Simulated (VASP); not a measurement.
Data:

```
SiTe2
1.0
    3.80047     0.00000     0.00000
   -1.90023     3.29130     0.00000
    0.00000     0.00000     7.07909
Si Te
1 2
Direct
  0.00000   0.00000   0.00000
  0.33333   0.66667   0.77341
  0.66667   0.33333   0.22659
```

Calculation: PBE GGA, VASP's PBE PAW potentials (set 64) (plane waves; VASP). Settings: 520 eV cut-off, 8×8×4 Γ-centred mesh, first-order Methfessel-Paxton smearing of 0.10 eV, potentials Si_GW Te.

Q: Give the force on each atom (eV/Å).

A: 
```
atom     Fx     Fy      Fz
----  -----  -----  ------
Si1   0.000  0.000   0.000
Te2   0.000  0.000  -0.253
Te3   0.000  0.000   0.253
```

Q: Give the stress tensor in GPa (positive for a compressed cell).

A: 
```
0.11  0.00  0.00
0.00  0.11  0.00
0.00  0.00  1.80
```
The pressure is its mean diagonal, 0.67 GPa.

The structure comes from a computed database's SiTe2 entry (P-3m1); how it stands against other phases isn't given here. The cell was not relaxed at this level. The run is one of a series of settings (ENCUT = 520, POTCAR Si_GW Te (PBE.64 set) against the base run), some of them coarse on purpose.
